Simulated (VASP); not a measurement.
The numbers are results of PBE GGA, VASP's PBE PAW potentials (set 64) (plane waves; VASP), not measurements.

The input files of a VASP run:

KPOINTS:
```
Automatic mesh
0
G
  7 7 7
```

**INCAR**
```
LASPH=.TRUE.
NELM=100   ! most electronic steps
NSW=60
LMAXMIX=4
PREC=Accurate
IBRION=2   ! conjugate gradients
ISIF=3
SIGMA=0.05   ! width (eV)
LCHARG=.FALSE.
ALGO=Normal
LREAL=.FALSE.   ! projection in real space or not
EDIFF=1E-6   ! SCF stop (eV)
LWAVE=.FALSE.
ISMEAR=0
SYSTEM=ZnTe
EDIFFG=-0.01
GGA=PE   ! PBE
ENCUT=400
```

POSCAR:
```
ZnTe
1
    0.0000000000     3.0500000000     3.0500000000
    3.0500000000     0.0000000000     3.0500000000
    3.0500000000     3.0500000000     0.0000000000
Zn Te
1 1
Direct
  0.0000000000   0.0000000000   0.0000000000
  0.2500000000   0.2500000000   0.2500000000
```

POTCAR, in this order: Zn Te (PBE.64 set). Program: vasp_std.

What will the output report for the number of irreducible k-points (NKPTS), number of bands (NBANDS), largest plane-wave count, number of space-group operations, FFT grid (NGX, NGY, NGZ)?

```json
{
 "number of irreducible k-points (NKPTS)": "20",
 "number of bands (NBANDS)": "13",
 "largest_plane_wave_count": "1041",
 "number_of_space_group_operations": "24",
 "FFT grid (NGX, NGY, NGZ)": "28 × 28 × 28"
}
```

The compound is ZnTe in the zinc blende structure. This run relaxes it. Symmetry was kept, so distortions that lower it aren't found.
